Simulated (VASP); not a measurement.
Consider the following.

```
HgSe
1.0
    0.00000     3.10080     3.10080
    3.10080     0.00000     3.10080
    3.10080     3.10080     0.00000
Hg Se
1 1
Cartesian
  0.00000   0.00000   0.00000
  1.55040   1.55040   1.55040
```
Cell charge +0.5.

The numbers are results of PBE GGA, VASP's PBE PAW potentials (set 64) (plane waves; VASP), not measurements. Settings: NELECT = 17.5, 400 eV cut-off, 7×7×7 Γ-centred mesh, Gaussian smearing of 0.050 eV, potentials Hg Se.

The cell is charged, with a uniform compensating background.

Q: Give the stress tensor in GPa (positive for a compressed cell).

A: 
```
-9.51   0.00   0.00
 0.00  -9.51   0.00
 0.00   0.00  -9.51
```
The pressure is its mean diagonal, -9.51 GPa.

The compound is HgSe in the zinc blende structure. The cell was not relaxed at this level. The run is one of a series of settings (NELECT = 17.5 against the base run), some of them coarse on purpose.
